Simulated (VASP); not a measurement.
# Ga20As20H5C5N in VASP: single point with PBE+D3(BJ)

Aim: the single point of Ga20As20H5C5N with PBE+D3(BJ).

Program: VASP 6.6.1. These are calculated values, not measurements. Logs are shortened: lines on timing, memory, paths and dates and some standing lists are left out, and cuts for length are marked.

### 1 Starting point

The cell holds a slab with vacuum, 51 atoms: a = 7.995 Å, b = 11.306 Å, c = 23.495 Å, α = 90.00°, β = 90.00°, γ = 90.00°.

The cell was built by a generator and needn't be a form met in nature.

### 2 Single point, PBE+D3(BJ)

Input file INCAR:

```
PREC = Accurate
ENCUT = 400
EDIFF = 1E-7
ISMEAR = 0
SIGMA = 0.05
LREAL = Auto
LASPH = True
NELM = 100
ALGO = Normal
ISIF = 2
LWAVE = False
LCHARG = False
GGA = PE
IVDW = 12
NBANDS = 226
ISYM = 0
```

Input file KPOINTS:

```
Automatic mesh
0
Gamma
  3 2 1
```

Input file POSCAR:

```
Ga20As20H5C5N
1.0
    7.9945492681      0.0000000000      0.0000000000
    0.0000000000     11.3060000000      0.0000000000
    0.0000000000      0.0000000000     23.4945492681
Ga As N C H
20 20 1 5 5
Direct
    0.0000000000      0.0000000000      0.1064076596
    0.7500000000      0.2500000000      0.1914757872
    0.2500000000      0.2500000000      0.1914757872
    0.5000000000      0.0000000000      0.1064076596
    0.5000000000      0.0000000000      0.2765439149
    0.2500000000      0.2500000000      0.3616120426
    0.7500000000      0.2500000000      0.3616120426
    0.0000000000      0.0000000000      0.2765439149
    0.0000000000      0.0000000000      0.4466801703
    0.5000000000      0.0000000000      0.4466801703
    0.0000000000      0.5000000000      0.1064076596
    0.7500000000      0.7500000000      0.1914757872
    0.2500000000      0.7500000000      0.1914757872
    0.5000000000      0.5000000000      0.1064076596
    0.5000000000      0.5000000000      0.2765439149
    0.2500000000      0.7500000000      0.3616120426
    0.7500000000      0.7500000000      0.3616120426
    0.0000000000      0.5000000000      0.2765439149
    0.0000000000      0.5000000000      0.4466801703
    0.5000000000      0.5000000000      0.4466801703
    0.0000000000      0.3750000000      0.1914757872
    0.5000000000      0.3750000000      0.1914757872
    0.7500000000      0.1250000000      0.1064076596
    0.2500000000      0.1250000000      0.1064076596
    0.5000000000      0.3750000000      0.3616120426
    0.0000000000      0.3750000000      0.3616120426
    0.2500000000      0.1250000000      0.2765439149
    0.7500000000      0.1250000000      0.2765439149
    0.7500000000      0.1250000000      0.4466801703
    0.2500000000      0.1250000000      0.4466801703
    0.0000000000      0.8750000000      0.1914757872
    0.5000000000      0.8750000000      0.1914757872
    0.7500000000      0.6250000000      0.1064076596
    0.2500000000      0.6250000000      0.1064076596
    0.5000000000      0.8750000000      0.3616120426
    0.0000000000      0.8750000000      0.3616120426
    0.2500000000      0.6250000000      0.2765439149
    0.7500000000      0.6250000000      0.2765439149
    0.7500000000      0.6250000000      0.4466801703
    0.2500000000      0.6250000000      0.4466801703
    0.5000000000      0.5000000000      0.5322441867
    0.4868446976      0.4001918457      0.5611846653
    0.4861843549      0.3950091235      0.6201648786
    0.5000254226      0.4999966611      0.6502387399
    0.5138429072      0.6049901669      0.6201658786
    0.5131553116      0.5998082241      0.5611846855
    0.4763577153      0.3207572861      0.5357106487
    0.4751750462      0.3112773209      0.6419018346
    0.5000557464      0.4999955603      0.6962429462
    0.5248815261      0.6887163696      0.6419024115
    0.5236223619      0.6792446281      0.5357113999
```

Potentials or basis: VASP PAW PBE potentials, release 64 (Ga_d, As, N, C, H).

Launch:

```console
> cat potpaw_PBE.64/Ga_d/POTCAR potpaw_PBE.64/As/POTCAR potpaw_PBE.64/N/POTCAR potpaw_PBE.64/C/POTCAR potpaw_PBE.64/H/POTCAR > POTCAR
> mpirun -np 8 vasp_std > vasp.out
```

OUTCAR:

```text
PREC = Accurate
   ENCUT = 400
   EDIFF = 1E-7
   ISMEAR = 0
   LREAL = Auto
   LASPH = True
   NELM = 100
   ISIF = 2
   GGA = PE
   IVDW = 12
   ISYM = 0
 IVDW          = 12

 ion  position               nearest neighbor table
   1  0.000  0.000  0.106-  31 2.45  24 2.45  23 2.45
   2  0.750  0.250  0.191-  23 2.45  22 2.45  21 2.45  28 2.45
   3  0.250  0.250  0.191-  24 2.45  22 2.45  21 2.45  27 2.45
   4  0.500  0.000  0.106-  32 2.45  24 2.45  23 2.45
   5  0.500  0.000  0.277-  27 2.45  28 2.45  35 2.45  32 2.45
   6  0.250  0.250  0.362-  25 2.45  26 2.45  27 2.45  30 2.45
   7  0.750  0.250  0.362-  25 2.45  26 2.45  28 2.45  29 2.45
   8  0.000  0.000  0.277-  27 2.45  28 2.45  36 2.45  31 2.45
   9  0.000  0.000  0.447-  29 2.45  30 2.45  36 2.45
  10  0.500  0.000  0.447-  29 2.45  30 2.45  35 2.45
  11  0.000  0.500  0.106-  21 2.45  33 2.45  34 2.45
  12  0.750  0.750  0.191-  33 2.45  32 2.45  31 2.45  38 2.45
  13  0.250  0.750  0.191-  34 2.45  32 2.45  31 2.45  37 2.45
  14  0.500  0.500  0.106-  22 2.45  33 2.45  34 2.45
  15  0.500  0.500  0.277-  37 2.45  38 2.45  25 2.45  22 2.45
  16  0.250  0.750  0.362-  35 2.45  36 2.45  37 2.45  40 2.45
  17  0.750  0.750  0.362-  35 2.45  36 2.45  38 2.45  39 2.45
[... 20 lines left out ...]
  38  0.750  0.625  0.277-  15 2.45  18 2.45  17 2.45  12 2.45
  39  0.750  0.625  0.447-  19 2.45  20 2.45  17 2.45
  40  0.250  0.625  0.447-  19 2.45  20 2.45  16 2.45
  41  0.500  0.500  0.532-  42 1.32  46 1.32  20 2.01
  42  0.487  0.400  0.561-  47 1.08  41 1.32  43 1.39
  43  0.486  0.395  0.620-  48 1.08  44 1.39  42 1.39
  44  0.500  0.500  0.650-  49 1.08  43 1.39  45 1.39
  45  0.514  0.605  0.620-  50 1.08  44 1.39  46 1.39
  46  0.513  0.600  0.561-  51 1.08  41 1.32  45 1.39
  47  0.476  0.321  0.536-  42 1.08
  48  0.475  0.311  0.642-  43 1.08
  49  0.500  0.500  0.696-  44 1.08
  50  0.525  0.689  0.642-  45 1.08
  51  0.524  0.679  0.536-  46 1.08

IMPORTANT INFORMATION: All symmetrisations will be switched off!
NOSYMM: (Re-)initialisation of all symmetry stuff for point group C_1.

----------------------------------------------------------------------------------------

                                     Primitive cell

  volume of cell :    2123.5871

  direct lattice vectors                    reciprocal lattice vectors
     7.994549268  0.000000000  0.000000000     0.125085226  0.000000000  0.000000000
     0.000000000 11.306000000  0.000000000     0.000000000  0.088448611  0.000000000
     0.000000000  0.000000000 23.494549268     0.000000000  0.000000000  0.042563064

  length of vectors
     7.994549268 11.306000000 23.494549268     0.125085226  0.088448611  0.042563064

  position of ions in fractional coordinates (direct lattice)
     0.000000000  0.000000000  0.106407660
[... 165 lines left out ...]
   PSTRESS=    0.0 pullay stress
   NELECT =     390.0000    total number of electrons
   NUPDOWN=      -1.0000    fix difference up-down
   EMIN   =  10.00;   EMAX   =-10.00  energy-range for DOS
   EFERMI =   0.00;   METHOD = LEGACY
   ISMEAR =     0;   SIGMA  =   0.05  broadening in eV -4-tet -1-fermi 0-gaus
   EFERMI_NEDOS =   21; number of points for ismear=-14 and -15
   IALGO  =     38    algorithm
   IMIX   =      4    mixing-type and parameters
     AMIX     =   0.40;   BMIX     =  1.00
     AMIX_MAG =   1.60;   BMIX_MAG =  1.00
  volume/ion in A,a.u.               =      41.64       280.99
  Fermi-wavevector in a.u.,A,eV,Ry     =   0.930550  1.758484 11.781600  0.865923
  Thomas-Fermi vector in A             =   2.056950
   LORBIT       =      0    0 simple, 1 ext, 2 COOP (PROOUT), +10 PAW based schemes
   GGA     = PE    functional components
   LHFCALC =     F    Hartree Fock is set to
   AEXX    =    0.0000 exact exchange contribution
   IVDW    =    12    specifies the selected vdW correction
   LEPSILON=     F    determine dielectric tensor
   LRPA    =     F    only Hartree local field effects (RPA)
 non-spin polarized calculation
 Gauss-broadening in eV      SIGMA  =   0.05
  energy-cutoff  :      400.00
  volume of cell :     2123.59
 maximum number of plane-waves:     38616
 NGX is ok and might be reduce to    54
   NGX = 27   NGY = 37   NGZ = 77

 number of electron     389.9999858 magnetization

 Free energy of the ion-electron system (eV)
  ---------------------------------------------------
  ext. energy  EPLUGINS =         0.00000000
  ---------------------------------------------------
  free energy    TOTEN  =      -224.87049378 eV

  energy without entropy =     -224.85301597  energy(sigma->0) =     -224.86175488

 E-fermi :  -0.4781     XC(G=0):  -5.2064

 val. band max:       -0.4988660438   @ k =   0.0000   0.0000   0.0000
 cond. band min:      -0.1956022676   @ k =   0.3333   0.5000   0.0000
 fundamental gap:      0.3032637762
 Fermi energy:        -0.4780702767

 k-point     1 :       0.0000    0.0000    0.0000
  band No.  band energies     occupation
      1     -21.7224      2.00000
      2     -17.4618      2.00000
      3     -16.3356      2.00000
      4     -15.4718      2.00000
      5     -15.4629      2.00000
      6     -15.4595      2.00000
[... 829 lines left out ...]
    206       2.0193      0.00000
    207       2.0257      0.00000
 [bands above 207 left out]

------------------------ aborting loop because EDIFF is reached ----------------------------------------

 Edisp (eV)  -10.61343

 E8    (eV) :    -4.7749

  FORCE on cell =-STRESS in cart. coord.  units (eV):
  Direction    XX          YY          ZZ          XY          YZ          ZX
  --------------------------------------------------------------------------------------
  -------------------------------------------------------------------------------------
  Total      -1.13440     1.63881    14.30546     0.55795    -2.49706    -0.22520
  in kB      -0.85587     1.23643    10.79300     0.42095    -1.88395    -0.16990
  external pressure =        3.72 kB  Pullay stress =        0.00 kB

 VOLUME and BASIS-vectors are now :
 -----------------------------------------------------------------------------
  energy-cutoff  :      400.00
  volume of cell :     2123.59
      direct lattice vectors                 reciprocal lattice vectors
     7.994549268  0.000000000  0.000000000     0.125085226  0.000000000  0.000000000
     0.000000000 11.306000000  0.000000000     0.000000000  0.088448611  0.000000000
     0.000000000  0.000000000 23.494549268     0.000000000  0.000000000  0.042563064

 POSITION                                       TOTAL-FORCE (eV/Angst)
 -----------------------------------------------------------------------------------
      0.00000      0.00000      2.50000         0.000416      0.928853      1.050340
      5.99591      2.82650      4.49864        -0.003432     -0.424606      0.273592
      1.99864      2.82650      4.49864         0.003402     -0.425013      0.273709
      3.99727      0.00000      2.50000        -0.000402      0.933174      1.030424
      3.99727      0.00000      6.49727        -0.000135      0.478013      0.017628
      1.99864      2.82650      8.49591        -0.010516     -0.435364     -0.250920
[... 43 lines left out ...]
      4.19619      7.78663     15.08121         0.028195      0.354418      0.056460
      4.18612      7.67954     12.58630         0.022935      0.244777     -0.156767
 -----------------------------------------------------------------------------------
    total drift:                                0.000074     -0.012689     -0.113535

  FREE ENERGIE OF THE ION-ELECTRON SYSTEM (eV)
  ---------------------------------------------------
  free  energy   TOTEN  =      -235.4839193974 eV

  energy  without entropy=     -235.4664415857  energy(sigma->0) =     -235.47518049
```

It took 21 min on 8 MPI ranks of Intel Xeon Platinum 8375C at 2.90GHz (Ice Lake), shared host; peak memory 0.52 GiB.

What came out:

| Property | Result |
| --- | --- |
| Free energy | -235.4839 eV |
| Largest force | 1.755 eV/Å |
| Band gap on the k mesh | none (metal or under the smearing width) |
| Dispersion energy per atom | -0.208 eV |

Forces on the atoms (eV/Å):
```
Ga   0.000  0.929  1.050
Ga  -0.003 -0.425  0.274
Ga   0.003 -0.425  0.274
Ga   0.000  0.933  1.030
Ga   0.000  0.478  0.018
Ga  -0.011 -0.435 -0.251
Ga   0.010 -0.438 -0.250
Ga   0.000  0.462  0.116
Ga  -0.003  0.873 -1.058
Ga   0.001  0.905 -1.071
Ga   0.000  0.931  1.039
Ga   0.002 -0.433  0.289
Ga  -0.001 -0.432  0.288
Ga   0.000  0.953  1.066
Ga   0.000  0.504  0.020
Ga  -0.205 -0.469 -0.036
Ga   0.203 -0.468 -0.033
Ga   0.000  0.480  0.006
Ga   0.000  1.018 -0.974
Ga   0.008  1.332 -1.085
As   0.001 -0.607 -0.360
As   0.000 -0.612 -0.370
As   0.002 -0.117 -1.451
As  -0.002 -0.115 -1.452
As   0.001 -0.654  0.462
As   0.001 -0.558  0.345
As   0.001 -0.010 -0.023
As  -0.001 -0.011 -0.024
As  -0.031 -0.079  1.480
As   0.034 -0.074  1.481
As   0.000 -0.616 -0.370
As   0.000 -0.610 -0.347
As  -0.005 -0.140 -1.457
As   0.006 -0.142 -1.456
As  -0.001 -0.620  0.342
As   0.001 -0.531  0.168
As  -0.003 -0.024 -0.041
As   0.003 -0.023 -0.040
As   0.144  0.184  0.697
As  -0.083  0.192  0.781
N    0.014 -0.945  0.062
C   -0.121 -1.528  0.428
C   -0.006  0.076 -0.068
C    0.008 -0.026  0.161
C   -0.017 -0.219 -0.181
C    0.077  1.727  0.306
H   -0.047 -0.433 -0.119
H   -0.033 -0.353  0.066
H    0.000 -0.005  0.369
H    0.028  0.354  0.056
H    0.023  0.245 -0.157
```

Levels at points of the mesh, in eV from the Fermi level:
| k point | band 193 | band 194 | band 195 | band 196 | band 197 | band 198 |
| --- | --- | --- | --- | --- | --- | --- |
| (0.00, 0.00, 0.00) | -0.17 | -0.06 | -0.03 | -0.02 | 0.33 | 0.44 |
| (0.00, 0.50, 0.00) | -0.10 | -0.04 | -0.03 | 0.29 | 0.43 | 0.71 |

Caveat: the cutoff is under 1.25 times the usual one of these potentials, so pressure, stress and relaxed cells hold a basis-set (Pulay) error.
